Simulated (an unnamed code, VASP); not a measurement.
# Cross-check of TiClO (TiClO monolayer) between VASP and the unnamed code, part 3 of 3

Aim: how closely do two programs agree when they are given the same cell, functional and k mesh? The cell is taken from a series of runs on this material, whose earlier steps may have relaxed, scaled, displaced or heated it; both programs get it as it stands.

VASP 6.6.1 and the unnamed code.

So far: Starting point; the unnamed code: single point, PBEsol, DFT+U, pair 1; VASP: single point, PBEsol, DFT+U, pair 1; Comparison; the unnamed code: single point, PBEsol, DFT+U, pair 2.

## (6) VASP: single point, PBEsol, DFT+U, pair 2

Level of this step: PBEsol, DFT+U (Ti d 2.1 eV), spin-polarised from an antiferromagnetic start; plane waves and PAW (Ti_sv, Cl, O) (VASP).

The same cell, functional, mesh and smearing now go to VASP, with its own data sets.

Input file INCAR:

```
SYSTEM = TiClO
PREC = Accurate
ENCUT = 520
EDIFF = 1E-06
NELM = 200
ISMEAR = -1
SIGMA = 0.04
LREAL = .FALSE.
ALGO = Normal
GGA = PS
NBANDS = 68
ISPIN = 2
MAGMOM = 0.65 -0.65 0.65 -0.65 0 -0 0 -0 -0.02 0.02 -0.02 0.02
LDAU = .TRUE.
LDAUTYPE = 2
LDAUL = 2 -1 -1
LDAUU = 2.1 0 0
LDAUJ = 0 0 0
LDAUPRINT = 1
LASPH = .TRUE.
LMAXMIX = 4
LORBIT = 11
LWAVE = .FALSE.
LCHARG = .FALSE.
ISIF = 2
GGA_COMPAT = .FALSE.
KPAR = 2
```

Input file POSCAR:

```
TiClO
1.0
    6.9628000000      0.0000000000      0.0000000000
    0.0000000000      3.7900000000      0.0000000000
    0.0000000000      0.0000000000     20.1392000000
Ti Cl O
4 4 4
Direct
    0.0000000000      0.5000000000      0.5486440000
    0.5000000000      0.5000000000      0.5486440000
    0.2500000000      0.0000000000      0.4513560000
    0.7500000000      0.0000000000      0.4513560000
    0.2500000000      0.5000000000      0.6275920000
    0.7500000000      0.5000000000      0.6275920000
    0.0000000000      0.0000000000      0.3724080000
    0.5000000000      0.0000000000      0.3724080000
    0.2500000000      0.5000000000      0.4740830000
    0.7500000000      0.5000000000      0.4740830000
    0.0000000000      0.0000000000      0.5259170000
    0.5000000000      0.0000000000      0.5259170000
```

Input file KPOINTS:

```
Automatic mesh
0
Gamma
4 7 1
0 0 0
```

The projector-augmented-wave data sets are Ti_sv, Cl and O (PBE family, release 64).

Launch:

```console
$ mpirun -np 2 vasp_std
```

Numbers of over 12 decimals in the logs are rounded to 6 here.

The log of the run:

```text
[banner, memory and clock lines left out]
running    2 mpi-ranks, on    1 nodes
[...]
[... a notice as in an earlier step ...]

 LDA part: xc-table for (Slater+PW92), standard interpolation
 POSCAR, INCAR and KPOINTS ok, starting setup
[...]
entering main loop
       N       E                     dE             d eps       ncg     rms          rms(c)
DAV:   1     0.120227459114E+04    0.12023E+04   -0.46930E+04  3696   0.131E+03
DAV:   2     0.845444399392E+02   -0.11177E+04   -0.10832E+04  4204   0.381E+02
DAV:   3    -0.853047239410E+02   -0.16985E+03   -0.16815E+03  4268   0.152E+02
DAV:   4    -0.100644865851E+03   -0.15340E+02   -0.15269E+02  5280   0.434E+01
[...]
DAV:  26    -0.849425312268E+02   -0.47225E-05   -0.20713E-07  2296   0.792E-04    0.116E-04
DAV:  27    -0.849425331333E+02   -0.19065E-05   -0.12778E-07  2312   0.611E-04    0.102E-04
DAV:  28    -0.849425334472E+02   -0.31390E-06   -0.43517E-08  2104   0.435E-04
   1 F= -.84942533E+02 E0= -.84942532E+02  d E =-.314239E-05  mag=    -0.0000
```

OUTCAR, selected parts (step 6):

```text
  Total       -1.1529279      0.2152911      2.6915221      0.0000000      0.0000000     -0.0085485
  in kB       -3.4757407      0.6490398      8.1141530      0.0000000      0.0000000     -0.0257711
  external PRESSURE =       1.7624840 kB  Pullay stress =       0.0000000 kB

 POSITION                                       TOTAL-FORCE (eV/Angst)
 -----------------------------------------------------------------------------------
      0.00000      1.89500     11.04925        -0.018417     -0.000000     -1.014907
      3.48140      1.89500     11.04925        -0.018417      0.000000     -1.014907
      1.74070      0.00000      9.08995         0.018417     -0.000000      1.014907
      5.22210      0.00000      9.08995         0.018417     -0.000000      1.014907
      1.74070      1.89500     12.63920         0.003300     -0.000000      0.773400
      5.22210      1.89500     12.63920         0.003300      0.000000      0.773400
      0.00000      0.00000      7.50000        -0.003300     -0.000000     -0.773400
      3.48140      0.00000      7.50000        -0.003300     -0.000000     -0.773400
      1.74070      1.89500      9.54765        -0.014166      0.000000      0.531116
      5.22210      1.89500      9.54765        -0.014166      0.000000      0.531116
      0.00000      0.00000     10.59155         0.014166     -0.000000     -0.531116
      3.48140      0.00000     10.59155         0.014166     -0.000000     -0.531116
 -----------------------------------------------------------------------------------
    total drift:                                0.000000      0.000000     -0.000000

  FREE ENERGIE OF THE ION-ELECTRON SYSTEM (eV)
  ---------------------------------------------------
  free  energy   TOTEN  =       -84.9425334472 eV

  energy  without entropy=      -84.9425303048  energy(sigma->0) =      -84.94253188

 magnetization (x)
# of ion       s       p       d       tot
------------------------------------------
    1        0.004   0.005   0.837   0.846
    2       -0.004  -0.005  -0.837  -0.846
    3        0.004   0.005   0.837   0.846
    4       -0.004  -0.005  -0.837  -0.846
    5        0.000   0.000   0.000   0.000
    6       -0.000  -0.000   0.000  -0.000
    7        0.000   0.000   0.000   0.000
    8       -0.000  -0.000   0.000  -0.000
    9       -0.001  -0.023   0.000  -0.024
   10        0.001   0.023   0.000   0.024
   11       -0.001  -0.023   0.000  -0.024
   12        0.001   0.023   0.000   0.024
--------------------------------------------------
tot          0.000   0.000   0.000   0.000

[... 1 part as in an earlier step ...]

[... 2 further parts left out ...]
[key lines of the parts left out:]
E-fermi :  -1.0659
```

## (7) Differences

Both answers:

```csv
quantity,unnamed code,VASP,difference
moment on Ti1 (μB),0.65,0.85,-0.20
moment on Ti2 (μB),-0.65,-0.85,+0.20
moment on Ti3 (μB),0.65,0.85,-0.20
moment on Ti4 (μB),-0.65,-0.85,+0.20
```

Where the cell holds vacuum, a pressure given here is an average over it and none of the material.

## (8) the unnamed code: single point, PBEsol, DFT+U, pair 3

A single point takes one fixed geometry, so differences don't come from the geometry; what else differs is listed under the comparison.

The cell is taken from a series of runs on this material, whose earlier steps may have relaxed, scaled, displaced or heated it; both programs get it as it stands.

Input file input.yaml:

```yaml
crystal:
  lattice:
    - [6.9628, 0.0, 0.0]
    - [0.0, 3.79, 0.0]
    - [0.0, 0.0, 20.1392]
  atoms:
    - { symbol: Ti, position: [0.0, 0.5, 0.548644], spin: 1.0 }
    - { symbol: Ti, position: [0.5, 0.5, 0.548644], spin: 1.0 }
    - { symbol: Ti, position: [0.25, 0.0, 0.451356], spin: 1.0 }
    - { symbol: Ti, position: [0.75, 0.0, 0.451356], spin: -1.0 }
    - { symbol: Cl, position: [0.25, 0.5, 0.627592] }
    - { symbol: Cl, position: [0.75, 0.5, 0.627592] }
    - { symbol: O, position: [0.25, 0.5, 0.474083] }
    - { symbol: O, position: [0.75, 0.5, 0.474083] }
    - { symbol: O, position: [0.0, 0.0, 0.525917] }
    - { symbol: O, position: [0.5, 0.0, 0.525917] }
    - { symbol: Cl, position: [0.0, 0.0, 0.372408] }
    - { symbol: Cl, position: [0.5, 0.0, 0.372408] }
magnetization:
  spin_polarized: true
kpoints:
  mp_grid: { grid: [4, 7, 1] }
hamiltonian:
  xc: pbesol
  hubbard:
    sites:
      - { species: Ti, l: d, u_eff: 2.1 }
      - { site: 0, l: d, u_eff: 2.1, starting_ns: [{ spin: up, occupation_matrix: ti1_major }, { spin: down, occupation_matrix: ti1_minor }] }
      - { site: 1, l: d, u_eff: 2.1, starting_ns: [{ spin: up, occupation_matrix: ti1_major }, { spin: down, occupation_matrix: ti1_minor }] }
      - { site: 2, l: d, u_eff: 2.1, starting_ns: [{ spin: up, occupation_matrix: ti2_major }, { spin: down, occupation_matrix: ti2_minor }] }
      - { site: 3, l: d, u_eff: 2.1, starting_ns: [{ spin: up, occupation_matrix: ti2_minor }, { spin: down, occupation_matrix: ti2_major }] }
    projectors: ortho-atomic
    occupation_matrices:
      ti1_major:
        matrix:
          - [0.838, 0.0, 0.0, -0.288, 0.0]
          - [0.0, 0.208, 0.0, 0.0, 0.0]
          - [0.0, 0.0, 0.142, 0.0, 0.0]
          - [-0.288, 0.0, 0.0, 0.407, 0.0]
          - [0.0, 0.0, 0.0, 0.0, 0.127]
      ti1_minor:
        matrix:
          - [0.092, 0.0, 0.0, 0.067, 0.0]
          - [0.0, 0.188, 0.0, 0.0, 0.0]
          - [0.0, 0.0, 0.121, 0.0, 0.0]
          - [0.067, 0.0, 0.0, 0.199, 0.0]
          - [0.0, 0.0, 0.0, 0.0, 0.112]
      ti2_major:
        matrix:
          - [0.838, 0.0, 0.0, -0.288, 0.0]
          - [0.0, 0.208, 0.0, 0.0, 0.0]
          - [0.0, 0.0, 0.142, 0.0, 0.0]
          - [-0.288, 0.0, 0.0, 0.407, 0.0]
          - [0.0, 0.0, 0.0, 0.0, 0.127]
      ti2_minor:
        matrix:
          - [0.092, 0.0, 0.0, 0.067, 0.0]
          - [0.0, 0.188, 0.0, 0.0, 0.0]
          - [0.0, 0.0, 0.121, 0.0, 0.0]
          - [0.067, 0.0, 0.0, 0.199, 0.0]
          - [0.0, 0.0, 0.0, 0.0, 0.112]
scf:
  occupations: { method: fermi_dirac, width: 0.04 }
output:
  eigenvalues: true
```

Launch:

```console
$ dft run input.yaml --threads 4 --pin off --max-ram 8192MiB --backend cpu --events-out ev --progress --plain --runs-dir out
```

The log of the run:

```text
[...]
Crystal: 12 atoms, lattice volume = 531.454 Å³
Basis set: ecut = 420 eV, 10425 PW (Γ)
Bands: 64, of which v1, the nominal top of the filled ones, is band 50 counted from 1 (49 counted from 0)
Symmetry: 4 space group operations
[...]
k-points: 12 of 28
[...]
Starting moments: Σ|m| = 4 μB on 4 of 12 sites
[...]
k-point 1 ↑: bands = [... 46 lower, -3.4889, -3.4810, -1.3165, -1.0434, -0.7545, 0.6658, 0.8426, 0.9082, ... 10 higher]
  k-point 2 ↑: bands = [... 46 lower, -3.6216, -3.3449, -1.3630, -1.0863, -0.7640, 0.8910, 1.0133, 1.2852, ... 10 higher]
  k-point 11 ↓: bands = [... 46 lower, -3.7559, -3.7492, -0.9523, 1.2986, 1.6101, 1.7085, 1.7818, 1.8438, ... 10 higher]
Occupation matrices written to <dir>
[key lines of the parts left out:]
SCF converged after 14 iterations
Magnetization: 2.0000 μB (51.0000 up, 49.0000 down)
Free energy (F): -16393.853337 eV
Fermi energy:    -0.162306 eV
```

Run time: 33 s. Hardware: 4 threads of Arm Neoverse V1, shared host; peak memory 1.5 GiB.

## (9) VASP: single point, PBEsol, DFT+U, pair 3

The same cell, functional, mesh and smearing now go to VASP, with its own data sets.

INCAR, as its differences from that of step 6:

```diff
@@ -10,5 +10,5 @@
 GGA = PS
-NBANDS = 68
+NBANDS = 69
 ISPIN = 2
-MAGMOM = 0.65 -0.65 0.65 -0.65 0 -0 0 -0 -0.02 0.02 -0.02 0.02
+MAGMOM = 0.67 0.67 0.65 -0.64 0 -0 -0 -0 -0.02 0.03 -0.03 -0.03
 LDAU = .TRUE.
```

POSCAR is that of step 6.

KPOINTS is that of step 6.

Launch:

```console
$ mpirun -np 2 vasp_std
```

The log of the run:

```text
[... set-up lines as in an earlier step ...]
 entering main loop
       N       E                     dE             d eps       ncg     rms          rms(c)
DAV:   1     0.120044777984E+04    0.12004E+04   -0.46541E+04  3744   0.128E+03
DAV:   2     0.848015937179E+02   -0.11156E+04   -0.10792E+04  4207   0.379E+02
DAV:   3    -0.852540701418E+02   -0.17006E+03   -0.16830E+03  4334   0.151E+02
DAV:   4    -0.100646348652E+03   -0.15392E+02   -0.15317E+02  5392   0.431E+01
[...]
DAV:  28    -0.849047041416E+02   -0.18118E-05   -0.83801E-08  2422   0.604E-04    0.110E-04
DAV:  29    -0.849047052952E+02   -0.11536E-05   -0.69024E-08  2460   0.478E-04    0.859E-05
DAV:  30    -0.849047055370E+02   -0.24179E-06   -0.26128E-08  2308   0.357E-04
   1 F= -.84904706E+02 E0= -.84904699E+02  d E =-.132473E-04  mag=     2.0000
```

From OUTCAR (step 9):

```text
  Total       -0.0556440      0.3320787      2.1656959      0.0000000      0.0000000      0.0000000
  in kB       -0.1677504      1.0011204      6.5289404      0.0000000      0.0000000      0.0000000
  external PRESSURE =       2.4541034 kB  Pullay stress =       0.0000000 kB

 POSITION                                       TOTAL-FORCE (eV/Angst)
 -----------------------------------------------------------------------------------
      0.00000      1.89500     11.04925        -0.017498      0.000000     -0.962762
      3.48140      1.89500     11.04925         0.017498      0.000000     -0.962762
      1.74070      0.00000      9.08995         0.000000      0.000000      1.024280
      5.22210      0.00000      9.08995         0.000000      0.000000      1.036104
      1.74070      1.89500     12.63920         0.000000      0.000000      0.663024
      5.22210      1.89500     12.63920         0.000000      0.000000      0.672250
      0.00000      0.00000      7.50000        -0.000952      0.000000     -0.776544
      3.48140      0.00000      7.50000         0.000952      0.000000     -0.776544
      1.74070      1.89500      9.54765         0.000000      0.000000      0.603799
      5.22210      1.89500      9.54765         0.000000      0.000000      0.568025
      0.00000      0.00000     10.59155         0.010311      0.000000     -0.544436
      3.48140      0.00000     10.59155        -0.010311      0.000000     -0.544436
 -----------------------------------------------------------------------------------
    total drift:                                0.000000      0.000000      0.000014

  FREE ENERGIE OF THE ION-ELECTRON SYSTEM (eV)
  ---------------------------------------------------
  free  energy   TOTEN  =       -84.9047055370 eV

  energy  without entropy=      -84.9046922897  energy(sigma->0) =      -84.90469891

 magnetization (x)
# of ion       s       p       d       tot
------------------------------------------
    1        0.009   0.007   0.875   0.891
    2        0.009   0.007   0.875   0.891
    3        0.004   0.005   0.841   0.850
    4       -0.004  -0.006  -0.832  -0.841
    5       -0.001  -0.007   0.000  -0.007
    6       -0.001  -0.007   0.000  -0.008
    7       -0.000  -0.001   0.000  -0.001
    8       -0.000  -0.001   0.000  -0.001
    9       -0.001  -0.018   0.000  -0.019
   10        0.001   0.027   0.000   0.028
   11       -0.001  -0.025   0.000  -0.026
   12       -0.001  -0.025   0.000  -0.026
--------------------------------------------------
tot          0.014  -0.042   1.760   1.731

[... 1 part as in an earlier step ...]

[... 2 further parts left out ...]
[key lines of the parts left out:]
E-fermi :  -1.0152
```

## (10) Side by side

Compared:

```csv
quantity,unnamed code,VASP,difference
total moment (μB),2.00,2.00,0.00
moment on Ti1 (μB),0.67,0.89,-0.22
moment on Ti2 (μB),0.67,0.89,-0.22
moment on Ti3 (μB),0.65,0.85,-0.20
moment on Ti4 (μB),-0.64,-0.84,+0.20
```

Where the cell holds vacuum, a pressure given here is an average over it and none of the material.

## (11) Outcome

| Quantity | Value |
| --- | --- |
| difference in total moment (single point, PBEsol, DFT+U, pair 1) | 0 μB |
| difference in moment on Ti1 (single point, PBEsol, DFT+U, pair 2) | -0.20 μB |
| difference in total moment (single point, PBEsol, DFT+U, pair 3) | 0 μB |

**Reading.** The difference in total moment is 0 μB (single point, PBEsol, DFT+U, pair 1). Pairs 1 and 2 hold one cell, so they aren't independent. How closely two codes agree says nothing of how well the functional describes the real material.

[Lines on the potential files, build, host, timing and source positions are cut from VASP's logs without a mark.]

[Logs are printed without paths, hosts, clocks, repeated set-up lines and the standing remarks that a program may print on its own settings, such as how far it seeks lower states.]

[Hosts, paths, dates, database ids (printed as entryN), source tags and the programs' standing remarks are cut or masked in the printed files.]

[VASP runs that did not converge can be left out without a line of their own.]
